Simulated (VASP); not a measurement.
# HoSe (F-43m) in VASP: single point with LDA+U

Aim: the single point of HoSe with LDA+U.

Program: VASP 6.6.1. These are calculated values, not measurements. Logs are shortened: lines on timing, memory, paths and dates and some standing lists are left out, and cuts for length are marked.

## Step 1: The cell of the first run

The structure is cubic, space group F-43m (No. 216). Conventional cell: a = 6.296 Å, b = 6.296 Å, c = 6.296 Å, α = 90.00°, β = 90.00°, γ = 90.00°. Ho (site symmetry -43m) has 4 Se at 2.73 Å within 3.6 Å. Within 3.6 Å of Se (site symmetry -43m) lie 4 Ho at 2.73 Å.

## Step 2: Single point, LDA+U

INCAR

```
SYSTEM = HoSe
PREC     = Accurate       ! precision mode
ENCUT    = 600            ! plane-wave cutoff, eV
EDIFF    = 1E-6           ! SCF threshold, eV
ISMEAR   = 0              ! smearing method
SIGMA    = 0.05           ! smearing width, eV
LREAL    = .FALSE.        ! projectors in reciprocal space
LASPH    = .TRUE.         ! aspherical terms in the spheres
NELM     = 200            ! most SCF steps
ALGO     = Normal         ! electronic algorithm
ISIF     = 2              ! what is computed and relaxed
LWAVE    = .FALSE.        ! write WAVECAR
LCHARG   = .TRUE.         ! write CHGCAR
LMAXMIX  = 6              ! l up to which the mixer works
LDAU     = .TRUE.         ! DFT+U
LDAUTYPE = 1            
LDAUL    = 3 -1           ! shell
LDAUU    = 2 0            ! U, eV
LDAUJ    = 0.7 0        
LDAUPRINT= 1            
GGA      = CA             ! functional
LELF     = .TRUE.         ! ELF
LVHAR    = .TRUE.       
NBANDS   = 20             ! bands
GGA_COMPAT= .FALSE.
```

KPOINTS

```
regular mesh
0
G
  5 5 5
  0 0 0
```

POSCAR

```
HoSe
1.0
    0.0000000000      3.1478005300      3.1478005300
    3.1478005300      0.0000000000      3.1478005300
    3.1478005300      3.1478005300      0.0000000000
Ho Se
1 1
Direct
    0.0000000000      0.0000000000      0.0000000000
    0.2500000000      0.2500000000      0.2500000000
```

Potentials or basis: VASP PAW PBE potentials, release 64 (Ho, Se).

Command:

```console
> cat potpaw_PBE.64/Ho/POTCAR potpaw_PBE.64/Se/POTCAR > POTCAR
> mpirun -np 1 vasp_std > vasp.out
```

OUTCAR:

```text
SYSTEM = HoSe
   PREC = Accurate
   ENCUT = 600
   EDIFF = 1E-6
   ISMEAR = 0
   LREAL = .FALSE.
   LASPH = .TRUE.
   NELM = 200
   ISIF = 2
   GGA = CA

 ion  position               nearest neighbor table
   1  0.000  0.000  0.000-   2 2.73   2 2.73   2 2.73   2 2.73
   2  0.250  0.250  0.250-   1 2.73   1 2.73   1 2.73   1 2.73

  LATTYP: Found a face centered cubic cell.
 ALAT       =     6.2956010600

  Lattice vectors:

 A1 = (   0.0000000000,   3.1478005300,   3.1478005300)
 A2 = (   3.1478005300,   0.0000000000,   3.1478005300)
 A3 = (   3.1478005300,   3.1478005300,   0.0000000000)

Analysis of symmetry for initial positions (statically):
=====================================================================
 Subroutine PRICEL returns:
 Original cell was already a primitive cell.

 Routine SETGRP: Setting up the symmetry group for a
 face centered cubic supercell.

 Subroutine GETGRP returns: Found 24 space group operations
 (whereof 24 operations were pure point group operations)
 out of a pool of 48 trial point group operations.

The static configuration has the point symmetry T_d .

Analysis of symmetry for dynamics (positions and initial velocities):
=====================================================================
 Subroutine PRICEL returns:
 Original cell was already a primitive cell.

 Routine SETGRP: Setting up the symmetry group for a
 face centered cubic supercell.

 Subroutine GETGRP returns: Found 24 space group operations
 (whereof 24 operations were pure point group operations)
 out of a pool of 48 trial point group operations.

The dynamic configuration has the point symmetry T_d .
[... 155 lines left out ...]
  o =  0.4757  v =  0.0000  0.0000  0.0000  0.0000  0.0000  0.0000  0.0000  0.0000 -0.0000 -0.0000 -0.0000  0.7906 -0.0015  0.6124      0.0000  0.0000  0.0000  0.0000  0.0000  0.0000  0.0000  0.0000  0.0000  0.0000  0.0000  0.0000  0.0000  0.0000
  o =  0.4757  v =  0.0000  0.0000  0.0000  0.0000  0.0000  0.0000  0.0000 -0.6124 -0.0000  0.7906  0.0000  0.0000 -0.0000  0.0000      0.0000  0.0000  0.0000  0.0000  0.0000  0.0000  0.0000  0.0000  0.0000  0.0000  0.0000  0.0000  0.0000  0.0000
  o =  0.4757  v = -0.6124 -0.0000  0.7906  0.0000  0.0000 -0.0000  0.0000  0.0000  0.0000  0.0000  0.0000  0.0000  0.0000  0.0000      0.0000  0.0000  0.0000  0.0000  0.0000  0.0000  0.0000  0.0000  0.0000  0.0000  0.0000  0.0000  0.0000  0.0000
  o =  0.9592  v = -0.0000  1.0000 -0.0000  0.0000 -0.0000  0.0000  0.0000  0.0000  0.0000  0.0000  0.0000  0.0000  0.0000  0.0000      0.0000  0.0000  0.0000  0.0000  0.0000  0.0000  0.0000  0.0000  0.0000  0.0000  0.0000  0.0000  0.0000  0.0000
  o =  0.9592  v =  0.0000  0.0000  0.0000  0.0000  0.0000  0.0000  0.0000 -0.0000  1.0000 -0.0000  0.0000 -0.0000  0.0000  0.0000      0.0000  0.0000  0.0000  0.0000  0.0000  0.0000  0.0000  0.0000  0.0000  0.0000  0.0000  0.0000  0.0000  0.0000
  o =  0.9740  v =  0.0000  0.0000  0.0000  0.0000  0.0000  0.0000  0.0000  0.0002  0.0000  0.0001 -0.9949 -0.0620  0.0000  0.0800      0.0000  0.0000  0.0000  0.0000  0.0000  0.0000  0.0000  0.0000  0.0000  0.0000  0.0000  0.0000  0.0000  0.0000
  o =  0.9740  v =  0.0002  0.0000  0.0001 -0.9949 -0.0620  0.0000  0.0800  0.0000  0.0000  0.0000  0.0000  0.0000  0.0000  0.0000      0.0000  0.0000  0.0000  0.0000  0.0000  0.0000  0.0000  0.0000  0.0000  0.0000  0.0000  0.0000  0.0000  0.0000
  o =  0.9740  v =  0.0000  0.0000  0.0000  0.0000  0.0000  0.0000  0.0000  0.0046  0.0000  0.0036  0.1012 -0.6092  0.0000  0.7865      0.0000  0.0000  0.0000  0.0000  0.0000  0.0000  0.0000  0.0000  0.0000  0.0000  0.0000  0.0000  0.0000  0.0000
  o =  0.9740  v =  0.0046  0.0000  0.0036  0.1012 -0.6092  0.0000  0.7865  0.0000  0.0000  0.0000  0.0000  0.0000  0.0000  0.0000      0.0000  0.0000  0.0000  0.0000  0.0000  0.0000  0.0000  0.0000  0.0000  0.0000  0.0000  0.0000  0.0000  0.0000
  o =  0.9740  v =  0.7906  0.0000  0.6124 -0.0004  0.0036  0.0000 -0.0046  0.0000  0.0000  0.0000  0.0000  0.0000  0.0000  0.0000      0.0000  0.0000  0.0000  0.0000  0.0000  0.0000  0.0000  0.0000  0.0000  0.0000  0.0000  0.0000  0.0000  0.0000
  o =  0.9740  v =  0.0000  0.0000  0.0000  0.0000  0.0000  0.0000  0.0000  0.7906  0.0000  0.6124 -0.0004  0.0036  0.0000 -0.0046      0.0000  0.0000  0.0000  0.0000  0.0000  0.0000  0.0000  0.0000  0.0000  0.0000  0.0000  0.0000  0.0000  0.0000

 number of electron      26.9999991 magnetization

 Free energy of the ion-electron system (eV)
  ---------------------------------------------------
  ext. energy  EPLUGINS =         0.00000000
  ---------------------------------------------------
  free energy    TOTEN  =       -10.57944467 eV

  energy without entropy =      -10.52991595  energy(sigma->0) =      -10.55468031

 E-fermi :   2.6965     XC(G=0):  -9.2457

 val. band max:        2.6960271274   @ k =   0.4000   0.2000   0.0000
 cond. band min:       2.7135733454   @ k =   0.2000   0.0000   0.0000
 fundamental gap:      0.0175462181
 Fermi energy:         2.6964602413

 k-point     1 :       0.0000    0.0000    0.0000
  band No.  band energies     occupation
      1     -43.7816      2.00000
      2     -19.3916      2.00000
      3     -19.3916      2.00000
      4     -19.3916      2.00000
      5     -11.2545      2.00000
      6      -1.1070      2.00000
[... 219 lines left out ...]
     19       7.1114      0.00000
     20       7.7872      0.00000

------------------------ aborting loop because EDIFF is reached ----------------------------------------

  FORCE on cell =-STRESS in cart. coord.  units (eV):
  Direction    XX          YY          ZZ          XY          YZ          ZX
  --------------------------------------------------------------------------------------
  -------------------------------------------------------------------------------------
  Total        0.8251302      0.8251302      0.8251302      0.0000000      0.0000000      0.0000000
  in kB       21.1924653     21.1924653     21.1924653      0.0000000      0.0000000      0.0000000
  external PRESSURE =      21.1924653 kB  Pullay stress =       0.0000000 kB

 VOLUME and BASIS-vectors are now :
 -----------------------------------------------------------------------------
  energy-cutoff  :      600.00
  volume of cell :       62.38
      direct lattice vectors                 reciprocal lattice vectors
     0.000000000  3.147800530  3.147800530    -0.158841069  0.158841069  0.158841069
     3.147800530  0.000000000  3.147800530     0.158841069 -0.158841069  0.158841069
     3.147800530  3.147800530  0.000000000     0.158841069  0.158841069 -0.158841069

 POSITION                                       TOTAL-FORCE (eV/Angst)
 -----------------------------------------------------------------------------------
      0.00000      0.00000      0.00000         0.000000      0.000000      0.000000
      1.57390      1.57390      1.57390        -0.000000     -0.000000     -0.000000
 -----------------------------------------------------------------------------------
    total drift:                                0.000000      0.000000      0.000000

  FREE ENERGIE OF THE ION-ELECTRON SYSTEM (eV)
  ---------------------------------------------------
  free  energy   TOTEN  =       -10.5794446697 eV

  energy  without entropy=      -10.5299159462  energy(sigma->0) =      -10.55468031
```

Wall time 29 s (1 thread of Intel Xeon 8481C, shared host); peak memory 0.19 GiB.

Results:

```yaml
Free_energy: -10.5794 eV
Pressure: 2.1 GPa
Band_gap_on_the_k_mesh: zero (an odd number of electrons rules out a gap without spin polarisation)
```

Levels at points of the mesh, in eV from the Fermi level:
| k point | band 12 | band 13 | band 14 | band 15 | band 16 | band 17 |
| --- | --- | --- | --- | --- | --- | --- |
| (0.00, 0.00, 0.00) | -0.44 | 0.03 | 0.03 | 0.03 | 0.15 | 2.47 |

Eigenvalues of the final occupation matrices:
```tsv
site	spin	trace	eigenvalues
site 1 f	1	5.31	0.48 0.48 0.48 0.96 0.97 0.97 0.97
site 1 f	2	5.31	0.48 0.48 0.48 0.96 0.97 0.97 0.97
```

Caveat: the PAW data sets were made with another functional, which shifts forces and pressure a little; spin-orbit coupling is left out, which moves the levels of the heavy elements; an odd number of electrons without spin polarisation forces a metal; a magnetic or distorted state may lie lower; the run has no spin polarisation; U without spin polarisation on a metal has little footing.
